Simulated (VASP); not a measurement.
A cell of Cu3Au (L1_2) near equilibrium:

```xyz
4
Lattice="3.7138 0.0000 0.0000 0.0000 3.7138 0.0000 0.0000 0.0000 3.7138" Properties=species:S:1:pos:R:3 pbc="T T T"
Cu     0.0000     1.8569     1.8569
Cu     1.8569     0.0000     1.8569
Cu     1.8569     1.8569     0.0000
Au     0.0000     0.0000     0.0000
```

The numbers are results of PBEsol GGA, VASP's PBE PAW potentials (set 64) (plane waves; VASP), not measurements.

| run | ΔE (meV/atom) | σxx | σyy | σzz | largest shear component, with its sign (GPa) |
|---|---|---|---|---|---|
| as it is | 0.0 | 0.44 | 0.44 | 0.44 | 0.00 |
| after one change | 4.2 | 4.36 | 3.61 | 3.61 | 0.00 |
Stress is in GPa, positive when the cell is compressed.

Task: What was changed between the two runs?
A) isotropic strain of +3.0 %
B) biaxial strain of -1.5 % in the xz plane
C) uniaxial strain of -2.0 % along x
D) isotropic strain of +4.0 %

Result: C, uniaxial strain of -2.0 % along x

The compound is Cu3Au in the L1_2 structure.
